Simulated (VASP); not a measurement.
Level of theory: PBE GGA, VASP's PBE PAW potentials (set 64) (plane waves; VASP).

The input files of a VASP run:

**INCAR**
```
ALGO  =  Normal
EDIFF  =  1E-6
ENCUT  =  300
GGA  =  PE
ISIF  =  2
ISMEAR  =  0
LASPH  =  .True.
LCHARG  =  .False.
LMAXMIX  =  4
LREAL  =  .False.
LWAVE  =  .False.
NELM  =  100
PREC  =  Accurate
SIGMA  =  0.01
SYSTEM  =  CdSe
```

KPOINTS:
```
Automatic mesh
0
Gamma
5 5 3
0.5 0.5 0.5
```

### POSCAR
```
CdSe
4.2548220
  1.0000000000   0.0000000000   0.0000000000
 -0.5000000000   0.8660254177   0.0000000000
  0.0000000000   0.0000000000   1.6313145415
Cd Se
2 2
direct
  0.6666670000   0.3333330000   0.4999500000
  0.3333330000   0.6666670000   0.9999500000
  0.6666670000   0.3333330000   0.8759100000
  0.3333330000   0.6666670000   0.3759100000
```

POTCAR, in this order: Cd Se (PBE.64 set). Program: vasp_std.

Output

**OSZICAR**
```
       N       E                     dE             d eps       ncg     rms          rms(c)
DAV:   1     0.174871431270E+03    0.17487E+03   -0.13161E+04   808   0.962E+02
DAV:   2    -0.327218711810E+01   -0.17814E+03   -0.17547E+03   870   0.280E+02
DAV:   3    -0.115114061618E+02   -0.82392E+01   -0.82101E+01   966   0.611E+01
DAV:   4    -0.115735191729E+02   -0.62113E-01   -0.62099E-01   822   0.504E+00
DAV:   5    -0.115740733158E+02   -0.55414E-03   -0.55411E-03   978   0.444E-01    0.102E+01
DAV:   6    -0.108720716681E+02    0.70200E+00   -0.15502E+00   930   0.124E+01    0.771E+00
DAV:   7    -0.108368635303E+02    0.35208E-01   -0.69010E-01   876   0.454E+00    0.239E+00
DAV:   8    -0.108297398610E+02    0.71237E-02   -0.91290E-02   828   0.312E+00    0.414E-01
DAV:   9    -0.108298147108E+02   -0.74850E-04   -0.11076E-02   900   0.129E+00    0.141E-01
DAV:  10    -0.108298589716E+02   -0.44261E-04   -0.10911E-03   876   0.411E-01    0.707E-02
DAV:  11    -0.108299422689E+02   -0.83297E-04   -0.16869E-04   846   0.825E-02    0.171E-02
DAV:  12    -0.108299496579E+02   -0.73890E-05   -0.33846E-05   936   0.596E-02    0.101E-02
DAV:  13    -0.108299508476E+02   -0.11897E-05   -0.10625E-05   852   0.350E-02    0.211E-03
DAV:  14    -0.108299509836E+02   -0.13601E-06   -0.56196E-07   612   0.568E-03
   1 F= -.10829951E+02 E0= -.10829951E+02  d E =-.751670E-23
```

**OUTCAR**
```
------------------------ aborting loop because EDIFF is reached ----------------------------------------
  FORCE on cell =-STRESS in cart. coord.  units (eV):
  Direction    XX          YY          ZZ          XY          YZ          ZX
  --------------------------------------------------------------------------------------
  Total        3.5553059      3.5553060      3.5911747      0.0000000      0.0000000     -0.0000000
  in kB       52.3449782     52.3449799     52.8730766      0.0000000      0.0000000     -0.0000000
  external PRESSURE =      52.5210116 kB  Pullay stress =       0.0000000 kB
  volume of cell :      108.82
      direct lattice vectors                 reciprocal lattice vectors
     4.254822000  0.000000000  0.000000000     0.235027458  0.135693164  0.000000000
    -2.127411000  3.684784000  0.000000000     0.000000000  0.271386328  0.000000000
     0.000000000  0.000000000  6.940953000     0.000000000  0.000000000  0.144072435
  FREE ENERGIE OF THE ION-ELECTRON SYSTEM (eV)
  ---------------------------------------------------
  free  energy   TOTEN  =       -10.8299509836 eV

  energy  without entropy=      -10.8299509836  energy(sigma->0) =      -10.82995098
```
(Selected blocks of OUTCAR.)

OUTCAR:
```
 val. band max:        1.0753131331   @ k =  -0.1000   0.1000   0.1667

 cond. band min:       3.0650371163   @ k =  -0.1000   0.1000   0.1667


 Fermi energy:         1.1424966033

 k-point     1 :       0.1000    0.1000    0.1667
  band No.  band energies     occupation
      1     -11.4604      2.00000
      2     -11.1516      2.00000
      3      -6.7678      2.00000
      4      -6.7627      2.00000
      5      -6.7193      2.00000
      6      -6.6917      2.00000
      7      -6.6777      2.00000
      8      -6.4402      2.00000
      9      -6.4320      2.00000
     10      -6.4039      2.00000
     11      -6.3616      2.00000
     12      -6.1058      2.00000
     13      -2.9567      2.00000
     14      -0.5859      2.00000
     15      -0.5615      2.00000
     16       0.0816      2.00000
     17       0.8258      2.00000
     18       0.8685      2.00000
     19       3.5929      0.00000
     20       4.5835      0.00000
     21       6.4360      0.00000
     22       7.1120      0.00000

 k-point     2 :       0.3000    0.1000    0.1667
  band No.  band energies     occupation
      1     -11.2476      2.00000
      2     -11.0688      2.00000
      3      -6.7174      2.00000
      4      -6.7083      2.00000
      5      -6.6063      2.00000
      6      -6.5898      2.00000
      7      -6.4990      2.00000
      8      -6.4658      2.00000
      9      -6.4039      2.00000
     10      -6.3765      2.00000
     11      -6.3093      2.00000
     12      -5.9509      2.00000
     13      -2.9719      2.00000
     14      -2.1481      2.00000
     15      -1.4176      2.00000
     16      -0.7214      2.00000
     17       0.2193      2.00000
     18       0.3082      2.00000
     19       4.4064      0.00000
     20       5.1110      0.00000
     21       6.3672      0.00000
     22       6.7664      0.00000

 k-point     3 :       0.5000    0.1000    0.1667
  band No.  band energies     occupation
      1     -11.1690      2.00000
...
```

At this cut-off the stress carries a Pulay error, which pulls relaxed volumes low.

The structure comes from a computed database's CdSe entry; how it stands against other phases isn't given here. The cell is wurtzite, was not relaxed at this level and is compressed, as the positive pressure shows. The half-shifted mesh leaves out Γ, where wurtzite CdSe has its band edges, so the band edges printed above are only those of the mesh points and overstate this cell's PBE gap.
